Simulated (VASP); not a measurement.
Here is the system:

```xyz
2
Lattice="0.0000 2.8985 2.8985 2.8985 0.0000 2.8985 2.8985 2.8985 0.0000" Properties=species:S:1:pos:R:3 pbc="T T T"
Eu     0.0000     0.0000     0.0000
S      2.8985     2.8985     2.8985
```

These are vdW-DF-cx, VASP's PBE PAW potentials (set 64) (plane waves; VASP 6.6.1) values and carry that method's errors. Numerical set-up: 520 eV cut-off, 9×9×9 Γ-centred mesh, tetrahedra with Blöchl corrections, potentials Eu_2 S.

The 4f electrons are frozen in the core of the lanthanide potential, so 4f levels, which can set the real gap, and their magnetism are missing.

Task: Tabulate the total density of states (states/eV per cell) against energy (eV; zero at the valence-band maximum or, without a gap, the Fermi level).

Result: 
| E (eV) | DOS (states/eV) |
|---|---|
| -9.95 | 0.12 |
| -9.59 | 0.00 |
| -9.11 | 0.00 |
| -8.75 | 0.00 |
| -8.39 | 0.00 |
| -8.03 | 0.00 |
| -7.55 | 0.00 |
| -7.19 | 0.00 |
| -6.83 | 0.00 |
| -6.47 | 0.00 |
| -5.99 | 0.00 |
| -5.63 | 0.00 |
| -5.27 | 0.00 |
| -4.91 | 0.00 |
| -4.43 | 0.00 |
| -4.07 | 0.00 |
| -3.71 | 0.00 |
| -3.35 | 0.00 |
| -2.87 | 0.27 |
| -2.51 | 1.17 |
| -2.15 | 2.06 |
| -1.79 | 1.30 |
| -1.31 | 6.47 |
| -0.95 | 3.76 |
| -0.59 | 2.30 |
| -0.23 | 0.41 |
| 0.25 | 0.00 |
| 0.61 | 0.00 |
| 0.97 | 0.00 |
| 1.33 | 0.00 |
| 1.81 | 0.00 |
| 2.17 | 0.14 |
| 2.53 | 0.29 |
| 2.89 | 0.41 |
| 3.37 | 0.59 |
| 3.73 | 0.85 |
| 4.09 | 1.03 |
| 4.45 | 1.22 |
| 4.93 | 1.03 |
| 5.29 | 0.99 |
Within 2 eV below the valence-band maximum the largest weight inside VASP's projection spheres is S p, then Eu d.

The compound is EuS in the rock salt structure. It was relaxed first, which changed the volume by -8 %.
